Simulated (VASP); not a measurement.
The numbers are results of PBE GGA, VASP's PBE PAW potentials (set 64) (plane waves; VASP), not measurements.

Input for VASP

POSCAR:
```
Br
1.0
  2.2550080000  -3.3573440000   0.0000000000
  2.2550080000   3.3573440000   0.0000000000
  0.0000000000   0.0000000000   8.7784240000
Br
4
Cartesian
  3.8831237760   0.0000000000   7.8040189360
  2.8819002240   0.0000000000   3.4148069360
  1.6281157760  -0.0000000000   5.3636170640
  0.6268922240  -0.0000000000   0.9744050640
```

INCAR:
```
! general
SYSTEM   =  Br
PREC     =  Accurate
ENCUT    =  300   ! plane-wave cut-off (eV)
LREAL    =  .FALSE.   ! projection in real space or not
LASPH    =  .TRUE.

! electronic loop
EDIFF    =  1E-6   ! SCF stop (eV)
NELM     =  100   ! most electronic steps
ALGO     =  Normal   ! blocked Davidson
LMAXMIX  =  4

! smearing
ISMEAR   =  -1
SIGMA    =  0.02   ! width (eV)

! functional
GGA      =  PE   ! PBE

! ions
ISIF     =  2

! output
LWAVE    =  .FALSE.
LCHARG   =  .FALSE.
```

KPOINTS:
```
Automatic mesh
0
Gamma
3 3 2
0 0 0
```

POTCAR, in this order: Br (PBE.64 set). Program: vasp_std.

Output of the run:

### OSZICAR
```
       N       E                     dE             d eps       ncg     rms          rms(c)
DAV:   1     0.153263138480E+03    0.15326E+03   -0.87319E+03   288   0.836E+02
DAV:   2     0.347187011719E+01   -0.14979E+03   -0.14812E+03   426   0.186E+02
DAV:   3    -0.671882179123E+01   -0.10191E+02   -0.10168E+02   328   0.589E+01
DAV:   4    -0.681756300380E+01   -0.98741E-01   -0.98682E-01   374   0.673E+00
DAV:   5    -0.681814503621E+01   -0.58203E-03   -0.58199E-03   314   0.522E-01    0.106E+01
DAV:   6    -0.651978726966E+01    0.29836E+00   -0.21906E-01   316   0.285E+00    0.700E+00
DAV:   7    -0.642007600189E+01    0.99711E-01   -0.48841E-01   292   0.421E+00    0.610E-01
DAV:   8    -0.641093149819E+01    0.91445E-02   -0.55888E-02   300   0.147E+00    0.312E-01
DAV:   9    -0.641100515769E+01   -0.73660E-04   -0.10224E-03   334   0.224E-01    0.877E-02
DAV:  10    -0.641109814465E+01   -0.92987E-04   -0.13605E-04   358   0.808E-02    0.752E-02
DAV:  11    -0.641109951798E+01   -0.13733E-05   -0.30524E-05   312   0.338E-02    0.935E-03
DAV:  12    -0.641110006955E+01   -0.55157E-06   -0.41090E-06   310   0.126E-02
   1 F= -.64111001E+01 E0= -.64111001E+01  d E =-.234859E-10
```

OUTCAR:
```
------------------------ aborting loop because EDIFF is reached ----------------------------------------
  FORCE on cell =-STRESS in cart. coord.  units (eV):
  Direction    XX          YY          ZZ          XY          YZ          ZX
  --------------------------------------------------------------------------------------
  Total        0.6413645      1.2553722      1.2123368      0.0000000      0.0000000      0.0000000
  in kB        7.7308105     15.1318703     14.6131349      0.0000000      0.0000000      0.0000000
  external PRESSURE =      12.4919386 kB  Pullay stress =       0.0000000 kB
  volume of cell :      132.92
      direct lattice vectors                 reciprocal lattice vectors
     2.255008000 -3.357344000  0.000000000     0.221728703 -0.148927247  0.000000000
     2.255008000  3.357344000  0.000000000     0.221728703  0.148927247  0.000000000
     0.000000000  0.000000000  8.778424000     0.000000000  0.000000000  0.113915664
 POSITION                                       TOTAL-FORCE (eV/Angst)
 -----------------------------------------------------------------------------------
      3.88312      0.00000      7.80402        -0.219432      0.000000     -0.494276
      2.88190      0.00000      3.41481         0.219432      0.000000     -0.494276
      1.62812      0.00000      5.36362        -0.219432      0.000000      0.494276
      0.62689      0.00000      0.97441         0.219432      0.000000      0.494276
 -----------------------------------------------------------------------------------
    total drift:                               -0.000000     -0.000000      0.000000
  FREE ENERGIE OF THE ION-ELECTRON SYSTEM (eV)
  ---------------------------------------------------
  free  energy   TOTEN  =        -6.4111000696 eV

  energy  without entropy=       -6.4111000695  energy(sigma->0) =       -6.41110007
```
(Selected blocks of OUTCAR.)

The structure is a typed Br crystal (Cmce). The cell was not relaxed at this level. The k-mesh is coarse (spacing up to 0.56 per Å, 2π included), so the numbers may not be converged in it.
